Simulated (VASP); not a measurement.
# Ir in VASP: further runs

The runs below take Ir through single point, relaxation of the atoms, with LDA.

All numbers are computed with VASP 6.6.1; they aren't measurements. Logs are shortened: lines on timing, memory, paths and dates and some standing lists are left out, and cuts for length are marked.

**1. The cell of the first run**

The cell holds a slab with vacuum, 4 atoms: a = 2.715 Å, b = 2.715 Å, c = 23.760 Å, α = 90.00°, β = 90.00°, γ = 90.00°.

**2. Single point, LDA**

The input, INCAR:

```
SYSTEM = Ir
ALGO     = Normal         ! electronic algorithm
DIPOL    = 0.5 0.5 0.498
EDIFF    = 1E-6           ! SCF threshold, eV
ENCUT    = 520            ! plane-wave cutoff, eV
IDIPOL   = 3            
ISIF     = 2              ! what is computed and relaxed
ISMEAR   = -1             ! smearing method
LASPH    = .True.         ! aspherical terms in the spheres
LCHARG   = .False.        ! write CHGCAR
LDIPOL   = .True.       
LREAL    = .False.        ! projectors in reciprocal space
LWAVE    = .False.        ! write WAVECAR
NBANDS   = 26             ! bands
NELM     = 100            ! most SCF steps
PREC     = Accurate       ! precision mode
SIGMA    = 0.1            ! smearing width, eV
```

The input, KPOINTS:

```
k-points
0
Gamma
  11 11 1
  0 0 0
```

The input, POSCAR:

```
Ir
1.0
    2.7152900398      0.0000000000      0.0000000000
    0.0000000000      2.7152900398      0.0000000000
    0.0000000000      0.0000000000     23.7600000000
Ir
4
Direct
    0.5000000000      0.5000000000      0.3787878788
    0.0000000000      0.0000000000      0.4595959596
    0.5000000000      0.5000000000      0.5397755640
    0.0000000000      0.0000000000      0.6153345046
```

Potentials or basis: VASP PAW LDA potentials, release 64 (Ir).

Launch:

```
$ cat potpaw_LDA.64/Ir/POTCAR > POTCAR
$ mpirun -np 1 vasp_std > vasp.out
```

OUTCAR:

```text
SYSTEM = Ir
   EDIFF = 1E-6
   ENCUT = 520
   ISIF = 2
   ISMEAR = -1
   LASPH = .True.
   LREAL = .False.
   NELM = 100
   PREC = Accurate

 ion  position               nearest neighbor table
   1  0.500  0.500  0.379-   2 2.72   2 2.72   2 2.72   2 2.72
   2  0.000  0.000  0.460-   3 2.70   3 2.70   3 2.70   3 2.70   1 2.72   1 2.72   1 2.72   1 2.72

   3  0.500  0.500  0.540-   4 2.63   4 2.63   4 2.63   4 2.63   2 2.70   2 2.70   2 2.70   2 2.70

   4  0.000  0.000  0.615-   3 2.63   3 2.63   3 2.63   3 2.63

  LATTYP: Found a simple tetragonal cell.
 ALAT       =     2.7152900398
 C/A-ratio  =     8.7504464170

  Lattice vectors:

 A1 = (   2.7152900398,   0.0000000000,   0.0000000000)
 A2 = (   0.0000000000,   2.7152900398,   0.0000000000)
 A3 = (   0.0000000000,   0.0000000000,  23.7600000000)

Analysis of symmetry for initial positions (statically):
=====================================================================
 Subroutine PRICEL returns:
 Original cell was already a primitive cell.

 Routine SETGRP: Setting up the symmetry group for a
 simple tetragonal supercell.

 Subroutine GETGRP returns: Found  8 space group operations
 (whereof  8 operations were pure point group operations)
 out of a pool of 16 trial point group operations.

The static configuration has the point symmetry C_4v.

Analysis of symmetry for dynamics (positions and initial velocities):
=====================================================================
 Subroutine PRICEL returns:
 Original cell was already a primitive cell.

 Routine SETGRP: Setting up the symmetry group for a
 simple tetragonal supercell.

 Subroutine GETGRP returns: Found  8 space group operations
 (whereof  8 operations were pure point group operations)
 out of a pool of 16 trial point group operations.

The dynamic configuration has the point symmetry C_4v.

 Subroutine INISYM returns: Found  8 space group operations
 (whereof  8 operations are pure point group operations),
 and found     1 'primitive' translations

----------------------------------------------------------------------------------------

                                     Primitive cell

  volume of cell :     175.1777

  direct lattice vectors                    reciprocal lattice vectors
     2.715290040  0.000000000  0.000000000     0.368284782  0.000000000  0.000000000
     0.000000000  2.715290040  0.000000000     0.000000000  0.368284782  0.000000000
     0.000000000  0.000000000 23.760000000     0.000000000  0.000000000  0.042087542

  length of vectors
     2.715290040  2.715290040 23.760000000     0.368284782  0.368284782  0.042087542

  position of ions in fractional coordinates (direct lattice)
     0.500000000  0.500000000  0.378787879
     0.000000000  0.000000000  0.459595960
     0.500000000  0.500000000  0.539775564
     0.000000000  0.000000000  0.615334505

  ion indices of the primitive-cell ions
   primitive index   ion index
                 1           1
                 2           2
                 3           3
                 4           4

----------------------------------------------------------------------------------------

 KPOINTS: k-points

Automatic generation of k-mesh.
 Grid dimensions read from file:
 generate k-points for:   11   11    1

 Generating k-lattice:

  Cartesian coordinates                     Fractional coordinates (reciprocal lattice)
     0.033480435  0.000000000  0.000000000     0.090909091  0.000000000  0.000000000
     0.000000000  0.033480435  0.000000000     0.000000000  0.090909091  0.000000000
     0.000000000  0.000000000  0.042087542     0.000000000  0.000000000  1.000000000

  Length of vectors
     0.033480435  0.033480435  0.042087542

  Shift w.r.t. Gamma in fractional coordinates (k-lattice)
     0.000000000  0.000000000  0.000000000

 Subroutine IBZKPT returns following result:
 ===========================================

 Found     21 irreducible k-points:

 Following reciprocal coordinates:
            Coordinates               Weight
  0.000000  0.000000  0.000000      1.000000
  0.090909  0.000000  0.000000      4.000000
  0.181818  0.000000  0.000000      4.000000
  0.272727  0.000000  0.000000      4.000000
  0.363636  0.000000  0.000000      4.000000
  0.454545  0.000000  0.000000      4.000000
[... 13 lines left out ...]
  0.454545  0.363636  0.000000      8.000000
  0.454545  0.454545  0.000000      4.000000
   k-points           NKPTS =     21   k-points in BZ     NKDIM =     21   number of bands    NBANDS=     26
   number of dos      NEDOS =    301   number of ions     NIONS =      4
   total plane-waves  NPLWV =  72000
   dimension x,y,z NGX =    20 NGY =   20 NGZ =  180
   dimension x,y,z NGXF=    40 NGYF=   40 NGZF=  360
   ions per type =               4
   NGX,Y,Z   is equivalent  to a cutoff of  12.25, 12.25, 12.59 a.u.
   NGXF,Y,Z  is equivalent  to a cutoff of  24.49, 24.49, 25.19 a.u.
 SYSTEM =  Ir
   PREC   = accura    normal or accurate (medium, high low for compatibility)
   ISTART =      0    job   : 0-new  1-cont  2-samecut
   ICHARG =      2    charge: 1-file 2-atom 10-const
   ISPIN  =      1    spin polarized calculation?
   LNONCOLLINEAR =      F non collinear calculations
   LSORBIT =      F    spin-orbit coupling
   LASPH  =      T    aspherical Exc in radial PAW
   ENCUT  =  520.0 eV  38.22 Ry    6.18 a.u.   5.05  5.05 44.18*2*pi/ulx,y,z
   NELM   =    100;   NELMIN=  2; NELMDL= -5     # of ELM steps
   EDIFF  = 0.1E-05   stopping-criterion for ELM
   LREAL  =      F    real-space projection
   EDIFFG = 0.1E-04   stopping-criterion for IOM
   NSW    =      0    number of steps for IOM
   IBRION =     -1    ionic relax: 0-MD 1-quasi-New 2-CG
   NFREE  =      0    steps in history (QN), initial steepest desc. (CG)
   ISIF   =      2    stress and relaxation
   ISYM   =      2    0-nonsym 1-usesym 2-fastsym
   POTIM  = 0.5000    time-step for ionic-motion
   TEBEG  =    0.0;   TEEND  =   0.0 temperature during run
   PSTRESS=    0.0 pullay stress
   NELECT =      36.0000    total number of electrons
   NUPDOWN=      -1.0000    fix difference up-down
   EMIN   =  10.00;   EMAX   =-10.00  energy-range for DOS
   EFERMI =   0.00;   METHOD = LEGACY
   ISMEAR =    -1;   SIGMA  =   0.10  broadening in eV -4-tet -1-fermi 0-gaus
   EFERMI_NEDOS =   21; number of points for ismear=-14 and -15
   IALGO  =     38    algorithm
   IMIX   =      4    mixing-type and parameters
     AMIX     =   0.40;   BMIX     =  1.00
     AMIX_MAG =   1.60;   BMIX_MAG =  1.00
  volume/ion in A,a.u.               =      43.79       295.54
  Fermi-wavevector in a.u.,A,eV,Ry     =   0.966087  1.825639 12.698633  0.933323
  Thomas-Fermi vector in A             =   2.095858
   LORBIT       =      0    0 simple, 1 ext, 2 COOP (PROOUT), +10 PAW based schemes
   GGA     = CA    functional components
   LHFCALC =     F    Hartree Fock is set to
   AEXX    =    0.0000 exact exchange contribution
   IVDW    =     0    specifies the selected vdW correction
   LEPSILON=     F    determine dielectric tensor
   LRPA    =     F    only Hartree local field effects (RPA)
 non-spin polarized calculation
  energy-cutoff  :      520.00
  volume of cell :      175.18
 maximum number of plane-waves:      4752
   NGX = 11   NGY = 11   NGZ = 89

 dipolmoment           0.000000      0.000000      0.006501 electrons x Angstroem

 number of electron      35.9999992 magnetization

 dipolmoment           0.000000      0.000000     -0.000754 electrons x Angstroem

 Free energy of the ion-electron system (eV)
  ---------------------------------------------------
  ext. energy  EPLUGINS =         0.00000000
  ---------------------------------------------------
  free energy    TOTEN  =       -38.05823072 eV

  energy without entropy =      -37.87575849  energy(sigma->0) =      -37.96699461

 E-fermi :  -0.6982     XC(G=0):  -5.4634

 val. band max:       -0.7143835142   @ k =   0.4545   0.0909   0.0000
 cond. band min:      -0.6775725078   @ k =   0.4545   0.0000   0.0000
 fundamental gap:      0.0368110064
 Fermi energy:        -0.6982224833

 k-point     1 :       0.0000    0.0000    0.0000
  band No.  band energies     occupation
      1     -11.1094      2.00000
      2      -9.1184      2.00000
      3      -8.1208      2.00000
      4      -7.8646      2.00000
      5      -7.4683      2.00000
      6      -6.6877      2.00000
[... 18 lines left out ...]
     25       1.2122      0.00000
     26       5.0137      0.00000

 k-point     2 :       0.0909    0.0000    0.0000
  band No.  band energies     occupation
      1     -10.8796      2.00000
      2      -8.9299      2.00000
      3      -7.9529      2.00000
      4      -7.6872      2.00000
      5      -7.2899      2.00000
      6      -6.5456      2.00000
[... 18 lines left out ...]
     25       2.4890      0.00000
     26       5.2062      0.00000

 k-point     3 :       0.1818    0.0000    0.0000
  band No.  band energies     occupation
      1     -10.2493      2.00000
      2      -8.5230      2.00000
      3      -7.6267      2.00000
      4      -7.1005      2.00000
      5      -7.0324      2.00000
      6      -5.9004      2.00000
[... 18 lines left out ...]
     25       4.0042      0.00000
     26       5.7896      0.00000

 k-point     4 :       0.2727    0.0000    0.0000
  band No.  band energies     occupation
      1      -9.4098      2.00000
      2      -8.2558      2.00000
      3      -7.3331      2.00000
      4      -6.9462      2.00000
      5      -6.1977      2.00000
      6      -4.9706      2.00000
[... 18 lines left out ...]
     25       5.3098      0.00000
     26       6.2882      0.00000
[... 409 lines left out ...]
      1      -7.7533      2.00000
      2      -7.4342      2.00000
      3      -7.1864      2.00000
      4      -7.1504      2.00000
      5      -6.1573      2.00000
      6      -5.7917      2.00000
[... 18 lines left out ...]
     25       6.2218      0.00000
     26       8.5861      0.00000

 k-point    20 :       0.4545    0.3636    0.0000
  band No.  band energies     occupation
      1      -7.9144      2.00000
      2      -7.6971      2.00000
      3      -7.4047      2.00000
      4      -7.3543      2.00000
      5      -6.2131      2.00000
      6      -6.0154      2.00000
[... 18 lines left out ...]
     25       6.5378      0.00000
     26       7.3468      0.00000

 k-point    21 :       0.4545    0.4545    0.0000
  band No.  band energies     occupation
      1      -8.1912      2.00000
      2      -7.9708      2.00000
      3      -7.5491      2.00000
      4      -7.5487      2.00000
      5      -6.5145      2.00000
      6      -6.2896      2.00000
[... 18 lines left out ...]
     25       7.1495      0.00000
     26       8.0089      0.00000

------------------------ aborting loop because EDIFF is reached ----------------------------------------

 vacuum level on the upper side and lower side of the slab       (xc-potential included)        -0.214        -0.196

  FORCE on cell =-STRESS in cart. coord.  units (eV):
  Direction    XX          YY          ZZ          XY          YZ          ZX
  --------------------------------------------------------------------------------------
  -------------------------------------------------------------------------------------
  Total       -5.8908867     -5.8908867     -1.7617460      0.0000000      0.0000000      0.0000000
  in kB      -53.8781110    -53.8781110    -16.1129470      0.0000000      0.0000000      0.0000000
  external PRESSURE =     -41.2897230 kB  Pullay stress =       0.0000000 kB

 VOLUME and BASIS-vectors are now :
 -----------------------------------------------------------------------------
  energy-cutoff  :      520.00
  volume of cell :      175.18
      direct lattice vectors                 reciprocal lattice vectors
     2.715290040  0.000000000  0.000000000     0.368284782  0.000000000  0.000000000
     0.000000000  2.715290040  0.000000000     0.000000000  0.368284782  0.000000000
     0.000000000  0.000000000 23.760000000     0.000000000  0.000000000  0.042087542

 POSITION                                       TOTAL-FORCE (eV/Angst)
 -----------------------------------------------------------------------------------
      1.35765      1.35765      9.00000        -0.000000      0.000000      1.164586
      0.00000      0.00000     10.92000         0.000000      0.000000     -1.288229
      1.35765      1.35765     12.82507        -0.000000     -0.000000     -0.026744
      0.00000      0.00000     14.62035        -0.000000      0.000000      0.150387
 -----------------------------------------------------------------------------------
    total drift:                               -0.000000     -0.000000     -0.000076

  FREE ENERGIE OF THE ION-ELECTRON SYSTEM (eV)
  ---------------------------------------------------
  free  energy   TOTEN  =       -38.0582307194 eV

  energy  without entropy=      -37.8757584950  energy(sigma->0) =      -37.96699461

 vacuum level on the upper side and lower side of the slab         5.012         5.037
```

It took 2 min on 1 thread of AMD EPYC 9R45 (Zen 5), shared host; peak memory 0.21 GiB.

Results:

| Quantity | Value |
| --- | --- |
| Free energy | -38.0582 eV |
| Largest force | 1.288 eV/Å |
| Band gap on the k mesh | zero (band 18 reaches 0.52 eV, above the bottom of band 19 at -1.32 eV) |

Forces in eV/Å, atoms in the order of the input:
```
Ir   0.000  0.000  1.165
Ir   0.000  0.000 -1.288
Ir   0.000  0.000 -0.027
Ir   0.000  0.000  0.150
```

Levels at points of the mesh, in eV from the Fermi level:
```tsv
k point	band 14	band 15	band 16	band 17	band 18	band 19	band 20	band 21	band 22	band 23
(0.00, 0.00, 0.00)	-2.03	-1.22	-1.12	-0.23	-0.14	-0.14	0.20	0.77	1.06	1.20
```

Caveat: spin-orbit coupling is left out, which moves the levels of the heavy elements.

**3. Relaxation of the atoms, LDA**

The input, INCAR:

```
SYSTEM = Ir
PREC = Accurate
ENCUT = 520
EDIFF = 1E-7
ISMEAR = -1
SIGMA = 0.1
LREAL = .FALSE.
LASPH = .TRUE.
NELM = 60
ALGO = Normal
ISIF = 2
LWAVE = .FALSE.
LCHARG = .FALSE.
LDIPOL = .TRUE.
IDIPOL = 3
DIPOL = 0.5 0.5 0.500
GGA = CA
IBRION = 2
NSW = 80
EDIFFG = -0.02
```

The input, KPOINTS:

```
regular mesh
0
G
  11 11 1
  0 0 0
```

The input, POSCAR:

```
Ir
1.0
    2.7152900398      0.0000000000      0.0000000000
    0.0000000000      2.7152900398      0.0000000000
    0.0000000000      0.0000000000     23.7600000000
Ir
4
Selective dynamics
Direct
    0.5000000000      0.5000000000      0.3787878788  F F F
    0.0000000000      0.0000000000      0.4595959596  F F F
    0.5000000000      0.5000000000      0.5404040404  T T T
    0.0000000000      0.0000000000      0.6212121212  T T T
```

Potentials or basis: VASP PAW LDA potentials, release 64 (Ir).

Launch:

```
$ cat potpaw_LDA.64/Ir/POTCAR > POTCAR
$ mpirun -np 1 vasp_std > vasp.out
```

Run time: 6.2 min. Hardware: 1 thread of AMD EPYC 9R45 (Zen 5), shared host; peak memory 0.21 GiB.

It converged, with:

- Free energy: -38.0595 eV
- Energy gained by relaxing: 19.0 meV/atom
- Ionic steps: 8
- Band gap on the k mesh: zero (band 18 reaches 0.52 eV, above the bottom of band 19 at -1.32 eV)

Step by step:
| step | energy change (eV) | largest force on free atoms (eV/Å) | pressure (GPa) |
| --- | --- | --- | --- |
| 1 | 0.0000 | 1.2142 | -6.42 |
| 2 | -0.0608 | 0.3095 | -5.48 |
| 3 | -0.0612 | 0.3113 | -5.39 |
| 4 | -0.0675 | 0.2474 | -5.16 |
| 5 | -0.0759 | 0.0267 | -4.44 |
| 6 | -0.0759 | 0.0254 | -4.42 |
| 7 | -0.0759 | 0.0297 | -4.46 |
| 8 | -0.0759 | 0.0051 | -4.44 |

Final structure:
```cif
data_structure
_symmetry_space_group_name_H-M 'P 1'
_symmetry_Int_Tables_number 1
_cell_length_a 2.7153
_cell_length_b 2.7153
_cell_length_c 23.7600
_cell_angle_alpha 90.000
_cell_angle_beta 90.000
_cell_angle_gamma 90.000
_cell_volume 175.18
loop_
_atom_site_label
_atom_site_type_symbol
_atom_site_fract_x
_atom_site_fract_y
_atom_site_fract_z
_atom_site_occupancy
Ir1 Ir 0.50000 0.50000 0.37879 1
Ir2 Ir 0.00000 0.00000 0.45960 1
Ir3 Ir 0.50000 0.50000 0.54011 1
Ir4 Ir 0.00000 0.00000 0.61607 1
```

Levels at points of the mesh, in eV from the Fermi level:
| k point | band 16 | band 17 | band 18 | band 19 | band 20 | band 21 |
| --- | --- | --- | --- | --- | --- | --- |
| (0.00, 0.00, 0.00) | -1.07 | -0.22 | -0.13 | -0.13 | 0.19 | 0.77 |

Caveat: spin-orbit coupling is left out, which moves the levels of the heavy elements.
